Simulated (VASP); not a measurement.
All values below come from PBEsol GGA, VASP's PBE PAW potentials (set 64) (plane waves; VASP).

Input for VASP

**INCAR**
```
ALGO = Normal
EDIFF = 1E-6
ENCUT = 400
GGA = PS
ISIF = 2
ISMEAR = -1
LASPH = T
LCHARG = F
LMAXMIX = 4
LREAL = F
LWAVE = F
NELM = 100
PREC = Accurate
SIGMA = 0.02
SYSTEM = BaO2
```

**KPOINTS**
```
Regular mesh
0
gamma
  12 12 12
```

POSCAR:
```
BaO2
1
   -1.8770520000     1.8770520000     3.3736960000
    1.8770520000    -1.8770520000     3.3736960000
    1.8770520000     1.8770520000    -3.3736960000
Ba O
1 2
Direct
  0.0000000000   0.0000000000   0.0000000000
  0.3916600000   0.3916600000   0.0000000000
  0.6083400000   0.6083400000   0.0000000000
```

POTCAR, in this order: Ba_sv O (PBE.64 set). Program: vasp_std.

What VASP printed:

**OUTCAR**
```
 ion  position               nearest neighbor table
   1  0.000  0.000  0.000-   2 2.64   3 2.64   3 2.75   2 2.75   3 2.75   3 2.75   3 2.75   2 2.75
                             2 2.75   2 2.75
   2  0.392  0.392  0.000-   3 1.46   1 2.64   1 2.75   1 2.75   1 2.75   1 2.75
   3  0.608  0.608  0.000-   2 1.46   1 2.64   1 2.75   1 2.75   1 2.75   1 2.75
  LATTYP: Found a body centered tetragonal cell.
 ALAT       =     3.7541040000
 C/A-ratio  =     1.7973375271
 Subroutine PRICEL returns:
 Original cell was already a primitive cell.
 Subroutine GETGRP returns: Found 16 space group operations
The static configuration has the point symmetry D_4h.
The dynamic configuration has the point symmetry D_4h.
 Subroutine INISYM returns: Found 16 space group operations
 Subroutine IBZKPT returns following result:
 Found    163 irreducible k-points:

 Following reciprocal coordinates:
            Coordinates               Weight
  0.000000  0.000000  0.000000      1.000000
  0.083333  0.000000  0.000000      8.000000
  0.166667 -0.000000  0.000000      8.000000
  0.250000  0.000000 -0.000000      8.000000
  0.333333  0.000000 -0.000000      8.000000
  0.416667  0.000000  0.000000      8.000000
  0.500000  0.000000 -0.000000      4.000000
  0.083333  0.083333  0.000000      8.000000
  0.166667  0.083333 -0.000000     16.000000
  0.250000  0.083333 -0.000000     16.000000
  0.333333  0.083333 -0.000000     16.000000
  0.416667  0.083333  0.000000     16.000000
  0.500000  0.083333 -0.000000     16.000000
 -0.416667  0.083333  0.000000     16.000000
 -0.333333  0.083333  0.000000     16.000000
 -0.250000  0.083333  0.000000     16.000000
 -0.166667  0.083333 -0.000000     16.000000
 -0.083333  0.083333  0.000000      4.000000
  0.166667  0.166667  0.000000      8.000000
  0.250000  0.166667 -0.000000     16.000000
  0.333333  0.166667 -0.000000     16.000000
...
```

**OSZICAR**
```
       N       E                     dE             d eps       ncg     rms          rms(c)
DAV:   1     0.110652603823E+03    0.11065E+03   -0.10470E+04  4914   0.113E+03
DAV:   2    -0.149299265637E+02   -0.12558E+03   -0.12236E+03  6352   0.247E+02
DAV:   3    -0.196798159863E+02   -0.47499E+01   -0.47410E+01  6722   0.549E+01
DAV:   4    -0.197452284869E+02   -0.65413E-01   -0.65404E-01  6069   0.579E+00
DAV:   5    -0.197471405377E+02   -0.19121E-02   -0.19120E-02  6785   0.722E-01    0.965E+00
DAV:   6    -0.184153559500E+02    0.13318E+01   -0.52395E+00  5912   0.155E+01    0.533E+00
DAV:   7    -0.183212319227E+02    0.94124E-01   -0.22452E-01  5902   0.422E+00    0.254E+00
DAV:   8    -0.183021165609E+02    0.19115E-01   -0.66322E-02  6346   0.259E+00    0.328E-01
DAV:   9    -0.183033953914E+02   -0.12788E-02   -0.75591E-03  6416   0.679E-01    0.105E-01
DAV:  10    -0.183034825432E+02   -0.87152E-04   -0.79316E-04  6088   0.213E-01    0.322E-02
DAV:  11    -0.183035517296E+02   -0.69186E-04   -0.95124E-05  6241   0.820E-02    0.906E-03
DAV:  12    -0.183035529736E+02   -0.12440E-05   -0.93652E-06  6725   0.199E-02    0.279E-03
DAV:  13    -0.183035528215E+02    0.15211E-06   -0.11184E-06  4545   0.872E-03
   1 F= -.18303553E+02 E0= -.18303553E+02  d E =-.201560E-10
```

File OUTCAR:
```
------------------------ aborting loop because EDIFF is reached ----------------------------------------
  FORCE on cell =-STRESS in cart. coord.  units (eV):
  Direction    XX          YY          ZZ          XY          YZ          ZX
  --------------------------------------------------------------------------------------
  Total       -0.4411320     -0.4411320      0.3438242      0.0000000      0.0000000      0.0000000
  in kB      -14.8648519    -14.8648519     11.5858662      0.0000000      0.0000000      0.0000000
  external PRESSURE =      -6.0479459 kB  Pullay stress =       0.0000000 kB
  volume of cell :       47.55
      direct lattice vectors                 reciprocal lattice vectors
    -1.877052000  1.877052000  3.373696000     0.000000000  0.266375146  0.148205410
     1.877052000 -1.877052000  3.373696000     0.266375146  0.000000000  0.148205410
     1.877052000  1.877052000 -3.373696000     0.266375146  0.266375146  0.000000000
  FREE ENERGIE OF THE ION-ELECTRON SYSTEM (eV)
  ---------------------------------------------------
  free  energy   TOTEN  =       -18.3035528215 eV

  energy  without entropy=      -18.3035528215  energy(sigma->0) =      -18.30355282
```
(Selected blocks of OUTCAR.)

### OUTCAR
```
 val. band max:        2.5877913471   @ k =   0.5000   0.5000   0.5000

 cond. band min:       4.5302548222   @ k =   0.5000   0.5000   0.5000


 Fermi energy:         2.9793343608

 k-point     1 :       0.0000    0.0000    0.0000
  band No.  band energies     occupation
      1     -23.6979      2.00000
      2     -18.3518      2.00000
      3     -11.6455      2.00000
      4      -8.3249      2.00000
      5      -8.3249      2.00000
      6      -8.3188      2.00000
      7      -3.9609      2.00000
      8      -1.0279      2.00000
      9      -1.0279      2.00000
     10       1.3509      2.00000
     11       1.3509      2.00000
     12       5.7186      0.00000
     13       7.2914      0.00000
     14       8.0287      0.00000
     15       9.8073      0.00000

 k-point     2 :       0.0833    0.0000    0.0000
  band No.  band energies     occupation
      1     -23.6758      2.00000
      2     -18.3818      2.00000
      3     -11.6583      2.00000
      4      -8.3661      2.00000
      5      -8.3456      2.00000
      6      -8.3100      2.00000
      7      -3.8595      2.00000
      8      -1.1357      2.00000
      9      -1.1190      2.00000
     10       1.3884      2.00000
     11       1.4076      2.00000
     12       5.8630      0.00000
     13       7.5269      0.00000
     14       7.8123      0.00000
     15      10.0073      0.00000

 k-point     3 :       0.1667   -0.0000    0.0000
  band No.  band energies     occupation
      1     -23.6145      2.00000
      2     -18.4676      2.00000
      3     -11.6964      2.00000
      4      -8.4865      2.00000
      5      -8.4010      2.00000
      6      -8.2681      2.00000
      7      -3.5872      2.00000
      8      -1.4175      2.00000
      9      -1.3616      2.00000
     10       1.4906      2.00000
     11       1.5634      2.00000
     12       6.2687      0.00000
     13       7.3058      0.00000
     14       8.2378      0.00000
     15       9.5976      0.00000
...
```

At this cut-off the stress carries a Pulay error, which pulls relaxed volumes low. Unless said otherwise, spin-orbit coupling is left out, though it shifts the bands of the heavy elements here.

The structure comes from a computed database's BaO2 entry; how it stands against other phases isn't given here. The cell was not relaxed at this level, and its volume differs by -5.9 % from the start's.
